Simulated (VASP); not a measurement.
A convergence study with VASP on YN (space group P1): one setting is varied, all else stays as given below, so the limit is that of these other settings. The cell's lengths are 1 % over those of the tabulated start and both atoms are moved off their ideal sites, so it is off equilibrium.

```yaml
crystal:
  lattice:
    - [0.00000, 2.46440, 2.46440]
    - [2.46440, 0.00000, 2.46440]
    - [2.46440, 2.46440, 0.00000]
  atoms:
    - { symbol: Y, position: [0.98261, 0.00227, 0.01070] }
    - { symbol: N, position: [0.50510, 0.51002, 0.50160] }
```

Calculation: PBE GGA, VASP's PBE PAW potentials (set 64) (plane waves; VASP). The tightest run used: 1000 eV cut-off, 10×10×10 Γ-centred mesh, Gaussian smearing of 0.050 eV, potentials Y_sv N.

The reference is ENCUT = 1000, which took about 5 core-minutes. The timings are rough (shared machines, no repeats); factors under 2 mean little.

### Question
Of the settings ENCUT = 250; ENCUT = 300; ENCUT = 350; ENCUT = 400; ENCUT = 450; ENCUT = 500; ENCUT = 550; ENCUT = 600; ENCUT = 650; ENCUT = 700; ENCUT = 750; ENCUT = 800; ENCUT = 850; ENCUT = 1000, which is the lowest that keeps the difference from the reference in E (eV/atom) within 0.01 from there on, and what does it cost?

### Answer
ENCUT = 300; its cost over the reference is about 1/5.
```csv
setting,difference in E (eV/atom),cost over the reference
ENCUT = 250,0.0423,about 1/7
ENCUT = 300,0.0030,about 1/5
ENCUT = 350,0.0035,about 1/4
ENCUT = 400,0.0006,about 1/4
ENCUT = 450,0.0019,about 1/3
ENCUT = 500,0.0032,about 1/2
ENCUT = 550,0.0033,about 1/2
ENCUT = 600,0.0026,within a factor of 2
ENCUT = 650,0.0017,within a factor of 2
ENCUT = 700,0.0009,within a factor of 2
ENCUT = 750,0.0005,within a factor of 2
ENCUT = 800,0.0002,within a factor of 2
ENCUT = 850,0.0000,within a factor of 2
ENCUT = 1000,0.0000,reference
```

Left out are rungs that failed or repeat a setting and relaxations that didn't move; long series are thinned to 24 rows.

The structure was generated: YN was put into the rock-salt structure, its known phase. The cell was not relaxed at this level, it is distorted from the ideal structure.
